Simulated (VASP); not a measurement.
Output of a VASP run:

**OSZICAR**
```
       N       E                     dE             d eps       ncg     rms          rms(c)
DAV:   1     0.209158608844E+03    0.20916E+03   -0.15209E+04   578   0.218E+03
DAV:   2     0.125638918196E+02   -0.19659E+03   -0.19409E+03   586   0.443E+02
DAV:   3    -0.703580944679E+01   -0.19600E+02   -0.19380E+02   646   0.146E+02
DAV:   4    -0.768000490840E+01   -0.64420E+00   -0.64377E+00   664   0.292E+01
DAV:   5    -0.770517439552E+01   -0.25169E-01   -0.25169E-01   770   0.530E+00    0.292E+00
DAV:   6    -0.767340320975E+01    0.31771E-01   -0.27949E-02   684   0.235E+00    0.171E+00
DAV:   7    -0.765813678513E+01    0.15266E-01   -0.45595E-02   628   0.246E+00    0.168E-01
DAV:   8    -0.765990558005E+01   -0.17688E-02   -0.51185E-03   630   0.926E-01    0.588E-02
DAV:   9    -0.766037451602E+01   -0.46894E-03   -0.65871E-04   678   0.165E-01    0.161E-02
DAV:  10    -0.766039412627E+01   -0.19610E-04   -0.44217E-05   676   0.619E-02    0.600E-03
DAV:  11    -0.766039954974E+01   -0.54235E-05   -0.96148E-06   460   0.192E-02    0.150E-03
DAV:  12    -0.766039964962E+01   -0.99883E-07   -0.27634E-07   396   0.669E-03
   1 F= -.76603996E+01 E0= -.76601384E+01  d E =-.522447E-03
```

File OUTCAR:
```
------------------------ aborting loop because EDIFF is reached ----------------------------------------
  FORCE on cell =-STRESS in cart. coord.  units (eV):
  Direction    XX          YY          ZZ          XY          YZ          ZX
  --------------------------------------------------------------------------------------
  Total        0.0043962      0.0043962      0.0043962      0.0000000     -0.0000000      0.0000000
  in kB        0.0956411      0.0956411      0.0956411      0.0000000     -0.0000000      0.0000000
  external PRESSURE =       0.0956411 kB  Pullay stress =       0.0000000 kB
  volume of cell :       73.65
      direct lattice vectors                 reciprocal lattice vectors
     0.000000000  3.326885495  3.326885495    -0.150290715  0.150290715  0.150290715
     3.326885495  0.000000000  3.326885495     0.150290715 -0.150290715  0.150290715
     3.326885495  3.326885495  0.000000000     0.150290715  0.150290715 -0.150290715
 POSITION                                       TOTAL-FORCE (eV/Angst)
 -----------------------------------------------------------------------------------
      0.00000      0.00000      0.00000        -0.000000     -0.000000     -0.000000
      1.66344      1.66344      1.66344         0.000000      0.000000      0.000000
 -----------------------------------------------------------------------------------
    total drift:                                0.000000      0.000000      0.000000
  FREE ENERGIE OF THE ION-ELECTRON SYSTEM (eV)
  ---------------------------------------------------
  free  energy   TOTEN  =        -7.6603996496 eV

  energy  without entropy=       -7.6598772022  energy(sigma->0) =       -7.66013843
```
(Selected blocks of OUTCAR.)

POSCAR:
```
Sn
1
    0.0000000000     3.3268854953     3.3268854953
    3.3268854953     0.0000000000     3.3268854953
    3.3268854953     3.3268854953     0.0000000000
Sn
2
Direct
  0.0000000000   0.0000000000   0.0000000000
  0.2500000000   0.2500000000   0.2500000000
```

Q: Write an INCAR and KPOINTS that could have produced this output.

A: This is not unique; one that fits is the input of the run itself, PBE GGA, plane waves, VASP's PBE PAW potentials (set 64).

### KPOINTS
```
kpoints
0
G
6 6 6
0 0 0
```

**INCAR**
```
SYSTEM = Sn
PREC = Accurate; ENCUT = 520; LREAL = .FALSE.
LASPH = .TRUE.
EDIFF = 1E-6; NELM = 100; ALGO = Normal
LMAXMIX = 4
ISMEAR = 0; SIGMA = 0.05
GGA = PE
LWAVE = .FALSE.; LCHARG = .TRUE.
```

POTCAR, in this order: Sn_d (PBE.64 set). Program: vasp_std.

The compound is Sn in the diamond structure, grey tin, stable below 13 °C. It was relaxed first, which changed the volume by +8 %.
